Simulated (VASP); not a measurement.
Computed with SCAN meta-GGA, VASP's PBE PAW potentials (set 64) (plane waves; VASP).

The input files of a VASP run:

### KPOINTS
```
K-points
0
G
 1 1 1
0 0 0
```

INCAR:
```
SYSTEM=Cd atom
PREC=Normal; ENCUT=520; LREAL=.FALSE.
LASPH=.TRUE.; ISYM=0
EDIFF=1E-6; NELM=200; ALGO=All
LMAXMIX=4; LMIXTAU=.TRUE.
ISMEAR=0; SIGMA=0.01
METAGGA=SCAN
ISPIN=2; MAGMOM=0; NUPDOWN=0
LWAVE=.FALSE.; LCHARG=.FALSE.; LORBIT=10
```

### POSCAR
```
Cd atom
26.0
  0.4615384615   0.0000000000   0.0000000000
  0.0000000000   0.4807692308   0.0000000000
  0.0000000000   0.0000000000   0.5000000000
Cd
1
Cartesian
  0.0000000000   0.0000000000   0.0000000000
```

POTCAR, in this order: Cd (PBE.64 set). Program: vasp_gam. Read from the step before: WAVECAR.

The resulting files:

File OSZICAR:
```
       N       E                     dE             d eps       ncg     rms           ort
SDA:   1    -0.293622179443E+02   -0.29362E+02    0.00000E+00    10   0.318E-01   0.000E+00
CGA:   2    -0.293725435414E+02   -0.10326E-01   -0.10230E-01    10   0.828E-02   0.790E-03
SDA:   3    -0.293736549536E+02   -0.11114E-02   -0.12477E-02    10   0.123E-02   0.220E-02
SDA:   4    -0.293739647503E+02   -0.30980E-03   -0.29250E-03    10   0.443E-03   0.538E-03
SDA:   5    -0.293741959196E+02   -0.23117E-03   -0.18585E-03    10   0.157E-03   0.189E-03
SDA:   6    -0.293741981188E+02   -0.21992E-05   -0.17329E-04    10   0.990E-04   0.119E-03
SDA:   7    -0.293742067183E+02   -0.85995E-05   -0.14885E-04    10   0.677E-04   0.804E-04
SDA:   8    -0.293742172331E+02   -0.10515E-04   -0.12203E-04    10   0.448E-04   0.546E-04
SDA:   9    -0.293742227994E+02   -0.55663E-05   -0.73196E-05    10   0.311E-04   0.371E-04
SDA:  10    -0.293742269939E+02   -0.41945E-05   -0.50223E-05    10   0.217E-04   0.258E-04
SDA:  11    -0.293742284804E+02   -0.14865E-05   -0.25713E-05    10   0.169E-04   0.191E-04
SDA:  12    -0.293742289631E+02   -0.48271E-06   -0.18824E-05    10   0.134E-04   0.150E-04
SDA:  13    -0.293742313746E+02   -0.24115E-05   -0.24269E-05    10   0.894E-05   0.108E-04
SDA:  14    -0.293742314576E+02   -0.83005E-07   -0.81133E-06    10   0.743E-05   0.812E-05
   1 F= -.29374231E+02 E0= -.29374231E+02  d E =-.112110E-12  mag=     0.0000
```

OUTCAR:
```
------------------------ aborting loop because EDIFF is reached ----------------------------------------
  FORCE on cell =-STRESS in cart. coord.  units (eV):
  Direction    XX          YY          ZZ          XY          YZ          ZX
  --------------------------------------------------------------------------------------
  Total       -0.0118150     -0.0162609      0.0142332      0.0000055      0.0000910      0.0000612
  in kB       -0.0097076     -0.0133605      0.0116944      0.0000045      0.0000747      0.0000503
  external PRESSURE =      -0.0037912 kB  Pullay stress =       0.0000000 kB
  volume of cell :     1950.00
      direct lattice vectors                 reciprocal lattice vectors
    12.000000000  0.000000000  0.000000000     0.083333333  0.000000000  0.000000000
     0.000000000 12.500000000  0.000000000     0.000000000  0.080000000  0.000000000
     0.000000000  0.000000000 13.000000000     0.000000000  0.000000000  0.076923077
 POSITION                                       TOTAL-FORCE (eV/Angst)
 -----------------------------------------------------------------------------------
      0.00000      0.00000      0.00000        -0.000008     -0.000007      0.000010
 -----------------------------------------------------------------------------------
    total drift:                               -0.000008     -0.000007      0.000010
  FREE ENERGIE OF THE ION-ELECTRON SYSTEM (eV)
  ---------------------------------------------------
  free  energy   TOTEN  =       -29.3742314576 eV

  energy  without entropy=      -29.3742314576  energy(sigma->0) =      -29.37423146

 total charge

# of ion       s       p       d       tot
------------------------------------------
    1        0.814   0.000   9.514  10.327

 magnetization (x)

# of ion       s       p       d       tot
------------------------------------------
    1       -0.000  -0.000   0.000  -0.000
```
(Selected blocks of OUTCAR.)

The atom is in its closed-shell ground state, with the 4d and 5s shells full.

The cell is a free atom in a box.
